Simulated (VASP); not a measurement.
Given:

```yaml
crystal:
  lattice:
    - [0.00000, 2.19611, 2.19611]
    - [2.19611, 0.00000, 2.19611]
    - [2.19611, 2.19611, 0.00000]
  atoms:
    - { symbol: Ta, position: [0.00000, 0.00000, 0.00000] }
    - { symbol: C, position: [0.50000, 0.50000, 0.50000] }
```

The numbers are results of optB88-vdW, VASP's PBE PAW potentials (set 64) (plane waves; VASP 6.6.1), not measurements. Run with 520 eV cut-off, 14×14×14 Γ-centred mesh, first-order Methfessel-Paxton smearing of 0.10 eV, potentials Ta_pv C.

Give the stress tensor in GPa (positive for a compressed cell).

```
22.80   0.00   0.00
 0.00  22.80   0.00
 0.00   0.00  22.80
```
The pressure is its mean diagonal, 22.80 GPa.

The compound is TaC in the rock salt structure. This cell is one point of a volume scan, at 0.94 of the reference volume. The electron count is odd and the run is not spin-polarised, which forces a metal.
